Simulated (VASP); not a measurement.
Given:

```yaml
crystal:
  lattice:
    - [1.48704, -2.57564, 0.00000]
    - [1.48704, 2.57564, 0.00000]
    - [0.00000, 0.00000, 3.23504]
  atoms:
    - { symbol: Al, position: [0.00000, 0.00000, 0.00000] }
    - { symbol: B, position: [0.33333, 0.66667, 0.50000] }
    - { symbol: B, position: [0.66667, 0.33333, 0.50000] }
```

Computed with LDA (Ceperley-Alder, Perdew-Zunger), VASP's LDA PAW potentials (set 64) (plane waves; VASP). Run with 520 eV cut-off, 13×13×11 Γ-centred mesh, tetrahedra with Blöchl corrections, potentials Al B.

The cores are frozen, which limits the accuracy of field gradients.

Q: Give the principal components of the electric field gradient (V/Å²) and the asymmetry η at each nucleus.

A: 
```csv
atom,Vxx,Vyy,Vzz,η
Al1,0.1,0.1,-0.3,-
B2,-6.0,-6.0,12.0,0.00
B3,-6.0,-6.0,12.0,0.00
```

The compound is AlB2 in the AlB2 type structure. It was relaxed first.
